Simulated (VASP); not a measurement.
VASP runs on TaOs₃ (space group Pm-3m) share one base input (PBEsol GGA, plane waves, VASP's PBE PAW potentials (set 64)) and change the settings named in each case.

POSCAR:
```
TaOs3
1
    3.9149700000     0.0000000000     0.0000000000
    0.0000000000     3.9149700000     0.0000000000
    0.0000000000     0.0000000000     3.9149700000
Ta Os
1 3
Direct
  0.0000000000   0.0000000000   0.0000000000
  0.0000000000   0.5000000000   0.5000000000
  0.5000000000   0.0000000000   0.5000000000
  0.5000000000   0.5000000000   0.0000000000
```

### INCAR
```
ENCUT  =  300   # plane-wave cut-off (eV)
LMAXMIX  =  6
GGA  =  PS   # PBEsol
LCHARG  =  .FALSE.
ISIF  =  2   # forces and stress, cell fixed
ALGO  =  Normal   # blocked Davidson
PREC  =  Accurate
NELM  =  100
SYSTEM  =  TaOs3
LWAVE  =  .FALSE.
EDIFF  =  1E-6
LREAL  =  .FALSE.   # projection in real space or not
ISMEAR  =  -1   # Fermi-Dirac
LASPH  =  .TRUE.   # aspherical one-centre terms
SIGMA  =  0.1   # width (eV)
```

**KPOINTS**
```
Automatic mesh
0
Gamma
7 7 7
```

POTCAR, in this order: Ta_pv Os (PBE.64 set). Program: vasp_std.

```
change                                                                                                                                      E(σ→0) (eV/atom)  pressure (GPa)  −TS (eV)
------------------------------------------------------------------------------------------------------------------------------------------  ----------------  --------------  --------
base run                                                                                                                                            -12.4437           -6.95   -0.1264
GGA removed, POTCAR Ta_pv Os (LDA.64 set)                                                                                                           -12.7940          -12.86   -0.1249
GGA_COMPAT = .FALSE., LNONCOLLINEAR = .TRUE., LSORBIT = .TRUE., MAGMOM = 0.0 0.0 0.0 0.0 0.0 0.0 0.0 0.0 0.0 0.0 0.0 0.0, program vasp_ncl          -12.8720           -6.66   -0.1327
KPOINTS 3×3×3 Γ-centred mesh                                                                                                                        -12.5010           -7.20   -0.0761
```
 Energies of different potentials or functionals have different zeros.  Unless said otherwise, spin-orbit coupling is left out, though it shifts the bands of the heavy elements here. At 300 eV the pressure can carry a Pulay error.

Left out are runs that ran out of time, are held back, or changed the cell or the kind of run, fixed moments of cells without a moment, rows past the twelfth, gaps on odd meshes, pressures of charged cells and columns that move by less than the noise.

The structure comes from a computed database's TaOs3 entry (Pm-3m); how it stands against other phases isn't given here. The cell was not relaxed at this level.
